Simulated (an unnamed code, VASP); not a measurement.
# InSe (In2Se2 monolayer) in two plane-wave programs

Aim: how closely do two programs agree when they are given the same cell, functional and k mesh? The cell is taken from a series of runs on this material, whose earlier steps may have relaxed, scaled, displaced or heated it; both programs get it as it stands.

Main program and level: unnamed code; plane waves, with VASP 6.6.1 beside it; PBE with D3(BJ).

## Step 1: The starting structure

The cell holds 4 atoms: 2 Se and 2 In. Its edges and angles: a = 4.027 Å, b = 4.027 Å, c = 23.385 Å, α = 90.0°, β = 90.0°, γ = 120.0°. Vacuum lies along c.

## Step 2: VASP: single point, PBE with D3(BJ)

A single point takes one fixed geometry, so differences don't come from the geometry; what else differs is listed under the comparison.

Lines of VASP's logs that name or quote its potential files are left out.

File INCAR:

```
SYSTEM = InSe
PREC = Accurate
ENCUT = 400
EDIFF = 1E-06
NELM = 120
ISMEAR = -1
SIGMA = 0.02585
LREAL = .FALSE.
ALGO = Normal
GGA = PE
IVDW = 12
NBANDS = 25
LORBIT = 11
LWAVE = .FALSE.
LCHARG = .FALSE.
ISIF = 2
LDIPOL = .TRUE.
IDIPOL = 3
DIPOL = 0.5 0.5 0.5
LVHAR = .TRUE.
LASPH = .TRUE.
GGA_COMPAT = .FALSE.
EFERMI = MIDGAP
NELMDL = -8
```

File POSCAR:

```
InSe
1.0
    4.0268232342      0.0000000000      0.0000000000
   -2.0134116171      3.4873312174      0.0000000000
    0.0000000000      0.0000000000     23.3850211755
Se In
2 2
Direct
    0.3333333333      0.6666666667      0.3848617426
    0.3333333333      0.6666666667      0.6151382574
    1.0000000000      0.0000000000      0.4402502227
    1.0000000000      0.0000000000      0.5597497773
```

File KPOINTS:

```
Automatic mesh
0
Gamma
12 12 1
0 0 0
```

Potentials, in the order of the species: Se and In_d (PBE family, release 64).

Run with:

```
$ mpirun -np 1 vasp_std
```

Numbers of over 12 decimals in the logs are rounded to 6 here.

The program printed:

```text
[banner, memory and clock lines left out]
running    1 mpi-ranks, on    1 nodes
 distrk:  each k-point on    1 cores,    1 groups
 distr:  one band on    1 cores,    1 groups

 POSCAR found type information on POSCAR SeIn
 POSCAR found :  2 types and       4 ions
 LDA part: xc-table for (Slater+PW92), standard interpolation
 POSCAR, INCAR and KPOINTS ok, starting setup
 FFT: planning ... GRIDC
 FFT: planning ... GRID_SOFT
 FFT: planning ... GRID
 WAVECAR not read
 entering main loop
       N       E                     dE             d eps       ncg     rms          rms(c)
DAV:   1     0.283964217422E+03    0.28396E+03   -0.14256E+04  1046   0.104E+03
DAV:   2     0.157066468953E+02   -0.26826E+03   -0.26385E+03  1111   0.286E+02
DAV:   3    -0.136696630839E+02   -0.29376E+02   -0.29214E+02  1240   0.121E+02
DAV:   4    -0.146358158804E+02   -0.96615E+00   -0.96459E+00  1169   0.277E+01
DAV:   5    -0.146749002310E+02   -0.39084E-01   -0.39081E-01  1464   0.460E+00
DAV:   6    -0.146759657752E+02   -0.10655E-02   -0.10655E-02  1489   0.656E-01
DAV:   7    -0.146759775757E+02   -0.11800E-04   -0.11801E-04  1441   0.644E-02
DAV:   8    -0.146759778856E+02   -0.30989E-06   -0.30993E-06  1137   0.101E-02    0.634E+00
DAV:   9    -0.142184288370E+02    0.45755E+00   -0.10667E+00  1248   0.161E+01    0.393E+00
DAV:  10    -0.142059899724E+02    0.12439E-01   -0.46347E-01  1316   0.473E+00    0.895E-01
DAV:  11    -0.142016577722E+02    0.43322E-02   -0.44663E-02  1456   0.245E+00    0.537E-01
DAV:  12    -0.142024448637E+02   -0.78709E-03   -0.70096E-03  1063   0.462E-01    0.115E-01
DAV:  13    -0.142024540987E+02   -0.92350E-05   -0.39735E-04  1507   0.191E-01    0.692E-02
DAV:  14    -0.142025112268E+02   -0.57128E-04   -0.25363E-04  1079   0.106E-01    0.189E-02
[...]
DAV:  18    -0.142027427129E+02   -0.98507E-04   -0.10204E-05   908   0.109E-02    0.164E-03
DAV:  19    -0.142027611220E+02   -0.18409E-04   -0.12575E-06   933   0.551E-03    0.131E-03
DAV:  20    -0.142027718615E+02   -0.10740E-04   -0.37107E-07   798   0.321E-03    0.891E-04
DAV:  21    -0.142027776873E+02   -0.58258E-05   -0.30067E-07   833   0.350E-03    0.515E-04
DAV:  22    -0.142027816347E+02   -0.39474E-05   -0.19164E-07   786   0.193E-03    0.417E-04
DAV:  23    -0.142027835592E+02   -0.19245E-05   -0.37024E-08   689   0.906E-04    0.241E-04
DAV:  24    -0.142027855530E+02   -0.19938E-05   -0.58834E-08   733   0.100E-03    0.162E-04
DAV:  25    -0.142027861863E+02   -0.63324E-06   -0.14495E-08   732   0.581E-04
   1 F= -.15089672E+02 E0= -.15089672E+02  d E =-.598747E-14
```

Hardware: 1 MPI rank of AMD EPYC 7R43 (Zen 3), shared host.

From OUTCAR (step 2):

```text
ion  position               nearest neighbor table
   1  0.333  0.667  0.385-   3 2.66   3 2.66   3 2.66
   2  0.333  0.667  0.615-   4 2.66   4 2.66   4 2.66
   3  0.000  0.000  0.440-   1 2.66   1 2.66   1 2.66   4 2.79
   4  0.000  0.000  0.560-   2 2.66   2 2.66   2 2.66   3 2.79

  LATTYP: Found a hexagonal cell.
 ALAT       =     4.0268232342
 C/A-ratio  =     5.8073125676

 Subroutine GETGRP returns: Found 12 space group operations
 (whereof 12 operations were pure point group operations)

The static configuration has the point symmetry D_3h.

 Found     19 irreducible k-points:

   k-points           NKPTS =     19   k-points in BZ     NKDIM =     19   number of bands    NBANDS=     25

   dimension x,y,z NGX =    28 NGY =   28 NGZ =  160
   dimension x,y,z NGXF=    56 NGYF=   56 NGZF=  320

   ENCUT  =  400.0 eV  29.40 Ry    5.42 a.u.   6.57  6.57 38.14*2*pi/ulx,y,z

   NELECT =      38.0000    total number of electrons

 k-points in reciprocal lattice and weights: Automatic mesh
   0.00000000  0.00000000  0.00000000       0.007
   0.08333333 -0.00000000  0.00000000       0.042
   0.16666667  0.00000000  0.00000000       0.042
   0.25000000  0.00000000  0.00000000       0.042
   0.33333333  0.00000000  0.00000000       0.042
   0.41666667  0.00000000  0.00000000       0.042
   0.50000000  0.00000000  0.00000000       0.021
   0.08333333  0.08333333  0.00000000       0.042
   0.16666667  0.08333333  0.00000000       0.083
[...]
0.33333333  0.25000000  0.00000000       0.083
   0.33333333  0.33333333  0.00000000       0.014

 dipolmoment           0.000000      0.000000      0.000000 electrons x Angstroem

 average (electrostatic) potential at core
       1 -60.0308       2 -60.0308       3-103.1620       4-103.1620

 E-fermi :  -1.8653

 k-point     1 :       0.0000    0.0000    0.0000
  band No.  band energies     occupation
    ...
     15      -3.1261      2.00000
     16      -3.1261      2.00000
     17      -3.0526      2.00000
     18      -3.0526      2.00000
     19      -2.7469      2.00000
     20      -1.0567      0.00000
     21       0.1611      0.00000
     22       2.3997      0.00000
     23       2.3997      0.00000
     24       2.9257      0.00000
    ...

 k-point     2 :       0.0833   -0.0000    0.0000
  band No.  band energies     occupation
    ...
     15      -3.5413      2.00000
     16      -3.4508      2.00000
     17      -3.2123      2.00000
     18      -3.1287      2.00000
     19      -2.6977      2.00000
     20      -0.6873      0.00000
     21       0.5442      0.00000
     22       1.9873      0.00000
     23       2.4687      0.00000
     24       2.9711      0.00000
    ...

 k-point     3 :       0.1667    0.0000    0.0000
  band No.  band energies     occupation
    ...
     15      -4.3054      2.00000
     16      -4.0741      2.00000
     17      -3.4316      2.00000
     18      -3.3240      2.00000
     19      -2.6765      2.00000
     20      -0.1396      0.00000
     21       0.8289      0.00000
     22       1.7347      0.00000
     23       2.6028      0.00000
     24       2.6323      0.00000
    ...

 Edisp (eV)   -0.88689

  Total      -0.00284    -0.00284    -0.00684     0.00000     0.00000     0.00000
  in kB      -0.01384    -0.01384    -0.03337     0.00000     0.00000     0.00000
  external pressure =       -0.02 kB  Pullay stress =        0.00 kB

  energy-cutoff  :      400.00
  volume of cell :      328.39
      direct lattice vectors                 reciprocal lattice vectors
     4.026823234  0.000000000  0.000000000     0.248334715  0.143376115  0.000000000
    -2.013411617  3.487331217  0.000000000     0.000000000  0.286752229  0.000000000
     0.000000000  0.000000000 23.385021176     0.000000000  0.000000000  0.042762416

 POSITION                                       TOTAL-FORCE (eV/Angst)
 -----------------------------------------------------------------------------------
     -0.00000      2.32489      9.00000         0.000000     -0.000000     -0.015393
     -0.00000      2.32489     14.38502         0.000000      0.000000      0.015393
      0.00000      0.00000     10.29526        -0.000000     -0.000000      0.012569
      0.00000      0.00000     13.08976        -0.000000      0.000000     -0.012569
 -----------------------------------------------------------------------------------
    total drift:                                0.000001     -0.000000     -0.000000

  FREE ENERGIE OF THE ION-ELECTRON SYSTEM (eV)
  ---------------------------------------------------
  free  energy   TOTEN  =       -15.0896720189 eV

  energy  without entropy=      -15.0896720189  energy(sigma->0) =      -15.08967202

 vacuum level on the upper side and lower side of the slab         3.316         3.316

 total charge
# of ion       s       p       d       tot
------------------------------------------
    1        1.471   2.333   0.021   3.825
    2        1.471   2.333   0.021   3.825
    3        0.858   0.656   9.882  11.396
    4        0.858   0.656   9.882  11.396
--------------------------------------------------
tot          4.658   5.977  19.806  30.441

[... 3 further parts left out ...]
```

## Step 3: unnamed code: single point, PBE with D3(BJ)

The unnamed code runs on its default PAW (the set named soft_2) files.

The same cell, functional, mesh and smearing now go to the unnamed code, which takes its cutoff from its data sets.

File input.yaml:

```yaml
crystal:
  lattice:
    - [4.0268232342, 0.0, 0.0]
    - [-2.0134116171, 3.4873312174, 0.0]
    - [0.0, 0.0, 23.3850211755]
  atoms:
    - { symbol: Se, position: [0.3333333333, 0.6666666667, 0.3848617426] }
    - { symbol: In, position: [0.0, 0.0, 0.4402502227] }
    - { symbol: In, position: [0.0, 0.0, 0.5597497773] }
    - { symbol: Se, position: [0.3333333333, 0.6666666667, 0.6151382574] }
kpoints:
  mp_grid: { grid: [12, 12, 1] }
  band_path:
    path: [[0, 0, 0], [0.5, 0, 0], [0.33333333, 0.33333333, 0], [0, 0, 0]]
    npoints: 16
hamiltonian:
  xc: pbe
  dispersion: d3bj
scf:
  occupations: { method: fermi_dirac, width: 0.02585 }
  convergence: { dr2_threshold: 1.0e-10 }
efield:
  axis: 3
  dipole_correction: true
  ramp_position: 0.97
  ramp_width: 0.06
  amplitude: 0
output:
  dos: { projected: true, e_range: [-6, 5] }
  write_potential: true
  write_density: true
  volumetric_format: npy
  elf: true
```

Run with:

```
$ dft run input.yaml --threads 2 --pin off --max-ram 3072MiB --backend cpu --events-out ev --progress --plain --runs-dir out
```

The program printed:

```text
Engine: dft, aarch64-unknown-linux-gnu
Pseudopotentials: kind: paw
Pseudopotential: Se, paw, valence charge 16, recommended cutoff 420 eV (normal), Se.paw
Pseudopotential: In, paw, valence charge 13, recommended cutoff 420 eV (normal), In.paw
Functional definition: PBE
  parameter kappa = 0.804
  parameter beta = 0.066725
  exchange = pbe_x(kappa = kappa, mu = beta*pi^2/3)
  correlation = pbe_c(beta = beta)
Crystal: 4 atoms, lattice volume = 328.393 Å³
Basis set: ecut = 420 eV, 6439 PW (Γ)
Bands: 35, of which v1, the nominal top of the filled ones, is band 29 counted from 1 (28 counted from 0)
Symmetry: 6 space group operations
k-points: 19 of 144 (time reversal used)
Non-local potential: Se, projectors of the file, l = 0: 2, l = 1: 2, l = 2: 3, l = 3: 1
Non-local potential: In, projectors of the file, l = 0: 2, l = 1: 2, l = 2: 2, l = 3: 2
PAW form: soft (Blöchl's): semilocal exchange-correlation on the pseudo side does not see the compensation charge
PAW one-centre angular grid: Se, 590 points (default); XC on 64 Gauss nodes
PAW one-centre angular grid: In, 590 points (default); XC on 64 Gauss nodes
Initial density: superposition of atomic densities (neutral atoms: chi_scale 0, normalization atom), corrected by the library's trained network
Initial wavefunctions: pseudopotential atomic-orbital guess
Functional: x = pbe(κ = 0.804, μ = 0.219515), c = pbe(β = 0.066725)
SCF iter   1: F=—  HF=-22136.814533 eV  |F-HF|=—  |Δ(HF+E_count)|=         —  Δρ=1.32e-3  dr2=1.22e-2  ethr=1.77e-3  p=0.000 e·Å  D=1.61e-14 V/Å  ΔV_dip=-0.00 eV  dr2_dipole=2.27e-8  V_vac-E_F(+/−)=5.17/5.17 eV  ⟨swp⟩=8.7  Hψ=3279  notcnv=0  defer=1
efield: sawtooth ramp at fractional position 0.9700 (set: `efield.ramp_position`, or a place that a band, a saddle search or an elastic batch's reference lends), width 0.0600; the density the first Hamiltonian is built on has a dipole p = 0.000 e·Å; the dipole correction subtracts the counter field D = 1.61e-14 V/Å, which shifts the + side's vacuum level by -0.00 eV against the − side's; the planar-averaged density in the ramp window peaks in size at 9.8e-6 e/Å³
preconditioner: auto → Resta (q_TF=auto, 2.044 Å⁻¹)  ε∞=1.8  [insulator: Δε(μ)=1.629 eV  Ē_g=13.819 eV  σ=0.026 eV  W_gap=1.00  n_scr=56 (ndim 8)  ℏωp=12.6 eV  f_vac=0.632  D(μ)=0.00/eV (n_scr^D=0)  ε∞_Penn≈1.8  vacuum switching on, ρ_ref=1.4e-2 e/Å³]
SCF iter   2: F=—  HF=-22136.813691 eV  |F-HF|=—  |Δ(HF+E_count)|=   8.42e-4  Δρ=5.26e-4  dr2=3.31e-3  ethr=2.10e-5  p=-0.000 e·Å  D=-4.50e-5 V/Å  ΔV_dip=0.00 eV  dr2_dipole=2.10e-7  V_vac-E_F(+/−)=5.13/5.13 eV  ⟨swp⟩=2.9  Hψ=1119  notcnv=0  defer=24
SCF iter   3: F=—  HF=-22136.813292 eV  |F-HF|=—  |Δ(HF+E_count)|=   3.99e-4  Δρ=2.99e-4  dr2=3.66e-4  ethr=5.70e-6  p=0.000 e·Å  D=5.24e-5 V/Å  ΔV_dip=-0.00 eV  dr2_dipole=2.44e-7  V_vac-E_F(+/−)=5.15/5.15 eV  ⟨swp⟩=2.0  Hψ=820  notcnv=0  defer=24
SCF iter   4: F=—  HF=-22136.813430 eV  |F-HF|=—  |Δ(HF+E_count)|=   1.38e-4  Δρ=9.41e-5  dr2=4.00e-5  ethr=6.31e-7  p=-0.000 e·Å  D=-1.77e-4 V/Å  ΔV_dip=0.00 eV  dr2_dipole=2.92e-6  V_vac-E_F(+/−)=5.14/5.14 eV  ⟨swp⟩=2.0  Hψ=805  notcnv=0  defer=24
SCF iter   5: F=—  HF=-22136.813458 eV  |F-HF|=—  |Δ(HF+E_count)|=   2.82e-5  Δρ=4.44e-5  dr2=5.30e-5  ethr=6.90e-8  p=0.001 e·Å  D=4.67e-4 V/Å  ΔV_dip=-0.01 eV  dr2_dipole=2.03e-5  V_vac-E_F(+/−)=5.14/5.15 eV  ⟨swp⟩=2.0  Hψ=822  notcnv=0  defer=24
SCF iter   6: F=—  HF=-22136.813455 eV  |F-HF|=—  |Δ(HF+E_count)|=   3.17e-6  Δρ=2.06e-5  dr2=2.25e-6  ethr=6.90e-8  p=-0.000 e·Å  D=-7.12e-5 V/Å  ΔV_dip=0.00 eV  dr2_dipole=4.31e-7  V_vac-E_F(+/−)=5.14/5.14 eV  ⟨swp⟩=2.0  Hψ=695  notcnv=0  defer=24
SCF iter   7: F=—  HF=-22136.813478 eV  |F-HF|=—  |Δ(HF+E_count)|=   2.29e-5  Δρ=5.63e-6  dr2=1.41e-7  ethr=3.88e-9  p=-0.000 e·Å  D=-1.27e-5 V/Å  ΔV_dip=0.00 eV  dr2_dipole=1.41e-8  V_vac-E_F(+/−)=5.14/5.14 eV  ⟨swp⟩=2.0  Hψ=820  notcnv=0  defer=24
SCF iter   8: F=—  HF=-22136.813478 eV  |F-HF|=—  |Δ(HF+E_count)|=   2.30e-7  Δρ=1.39e-6  dr2=8.92e-9  ethr=2.44e-10  p=0.000 e·Å  D=2.37e-6 V/Å  ΔV_dip=-0.00 eV  dr2_dipole=3.39e-10  V_vac-E_F(+/−)=5.14/5.14 eV  ⟨swp⟩=2.5  Hψ=1076  notcnv=0  defer=24
SCF iter   9: F=—  HF=-22136.813478 eV  |F-HF|=—  |Δ(HF+E_count)|=   7.74e-9  Δρ=4.27e-7  dr2=6.12e-10  ethr=1.54e-11  p=0.000 e·Å  D=6.20e-7 V/Å  ΔV_dip=-0.00 eV  dr2_dipole=3.80e-11  V_vac-E_F(+/−)=5.14/5.14 eV  ⟨swp⟩=2.0  Hψ=1094  notcnv=0  defer=24
SCF iter  10: F=-22136.813478 eV  HF=-22136.813478 eV  |F-HF|=7.64e-11  |Δ(HF+E_count)|=   1.34e-9  Δρ=1.22e-7  dr2=4.65e-11  ethr=1.00e-12  p=-0.000 e·Å  D=-1.03e-7 V/Å  ΔV_dip=0.00 eV  dr2_dipole=9.43e-13  V_vac-E_F(+/−)=5.14/5.14 eV  ⟨swp⟩=10.1  Hψ=2062  notcnv=0
SCF 1 converged in 10 iterations: F = -22136.813478 eV  dr2 = 4.65e-11
  greatest PAW one-centre occupation: 1.000 electrons in one spin orbital (limit 2), on the Se atom at site 0 (counted from 0), in its partial waves of l = 2
NSCF: frozen V_eff on 49 k-points
efield: sawtooth ramp at fractional position 0.9700 (kept from the solve that this one continues, or follows in the run), width 0.0600; the density the first Hamiltonian is built on has a dipole p = -0.000 e·Å; the dipole correction subtracts the counter field D = -1.03e-7 V/Å, which shifts the + side's vacuum level by +0.00 eV against the − side's; the planar-averaged density in the ramp window peaks in size at 9.7e-6 e/Å³
WARN: The output density's exchange-correlation potential varies sharply where the density is thin. Do not read a vacuum level from v_tot or v_xc, or from such a field of the output density. On a cell that repeats whose density bears no net charge and no dipole along the vacuum's axis use v_es (v_loc + v_h of the components); under efield.dipole_correction with no amplitude use v_es + v_field, which holds any externa [...]
SCF converged after 10 iterations
Free energy (F): -22136.813478 eV
Harris-Foulkes:  -22136.813478 eV  (|F-HF|=7.64e-11)
Internal energy: -22136.813478 eV  (E = F + TS)
E sigma→0 (E₀):  -22136.813478 eV
Fermi energy:    -0.691631 eV
Dipole field:    D = 0.000001 V/Å  (p = 0.000002 e·Å, saw-weighted, corrected)
Work function:   Φ+ = 5.1401 eV   Φ− = 5.1401 eV
Levels:          The Fermi level and band energies are counted from a zero that moves with the ramp; work functions are not
--- Per-component energies (eV) ---
  E_band       = -1376.615756
  E_kinetic    = 721.803841
  E_local      = -45477.159275  (includes V_loc(G=0)·N_el)
  E_nonlocal   = -457.048849
  E_hartree    = 22199.486521
  E_xc         = -638.186352
  E_vxc        = -393.746951  (∫ρ·V_xc dr)
  E_paw        = -12132.833312  (= ΣΔE_a)
  E_vpaw       = -169.436620  (= ΣTr[D̂ρ^β])
  E_aug_tail   = -0.001149  (compensation charges beyond the density's cutoff)
  E_efield     = 0.000000  (sawtooth field / dipole correction)
  E_vefield    = 0.000000  (∫n·V_field dr)
  E_ewald      = 13648.012102
  E_disp       = -0.887004  (pairwise vdW)
  E_smearing   = -0.000000  (= −TS)
  E_closure    = 0.000000  (closes the sum)
  Σ components = -22136.813478   (vs F -22136.813478, Δ=0.00e0)
--- Band table (eV; the first three rows and the last of 19) ---
  k-point 0: bands = [... 25 lower, -1.9911, -1.9176, -1.9176, -1.6151, 0.0849, 1.3025, 3.5369, 3.5369, ... 2 higher]
  k-point 1: bands = [... 25 lower, -2.3145, -2.0772, -1.9937, -1.5668, 0.4526, 1.6852, 3.1232, 3.6053, ... 2 higher]
  k-point 2: bands = [... 25 lower, -2.9378, -2.2963, -2.1887, -1.5464, 0.9984, 1.9674, 2.8715, 3.7378, ... 2 higher]
  k-point 18: bands = [... 25 lower, -4.2724, -3.2601, -2.8028, -2.6126, 1.0296, 1.5655, 2.5022, 3.5089, ... 2 higher]
```

The job ended after 26 s (2 threads of Arm Neoverse V1, shared host; peak memory 0.68 GiB).

The column dr2 measures how far the density is from self-consistency, as an energy; F and HF (Harris–Foulkes) agree once it is small.

## Step 4: Differences

Known differences besides the potentials themselves: the data sets hold 58 valence electrons in the unnamed code (on its default PAW (the set named soft_2) files) and 38 in VASP; the cutoff is 420 eV in the unnamed code and 400 eV in VASP. Total energies have different zeros and are not compared.

Both answers:

| quantity | unnamed code | VASP | difference |
| --- | --- | --- | --- |
| gap on the k mesh (eV) | 1.628 | 1.617 | +0.011 |

A gap on the mesh is an upper bound, since the band edges may lie between its points. Where the cell holds vacuum, a pressure given here is an average over it and none of the material.

## Step 5: Outcome

| Property | Result |
| --- | --- |
| difference in gap on the k mesh (single point, PBE with D3(BJ)) | 0.011 eV |

**Reading.** The difference in gap on the k mesh is 0.011 eV (single point, PBE with D3(BJ)), within the 0.08 eV picked in this series as the mark of a large difference. The data sets hold unlike numbers of valence electrons (58 in the unnamed code and 38 in VASP), so part of the differences may come from the potentials. How closely two codes agree says nothing of how well the functional describes the real material.

[Lines on the potential files, build, host, timing and source positions are cut from VASP's logs without a mark.]

[Logs are printed without paths, hosts, clocks, repeated set-up lines and the standing remarks that a program may print on its own settings, such as how far it seeks lower states.]

[Hosts, paths, dates, database ids (printed as entryN), source tags and the programs' standing remarks are cut or masked in the printed files.]

[VASP runs that did not converge can be left out without a line of their own.]
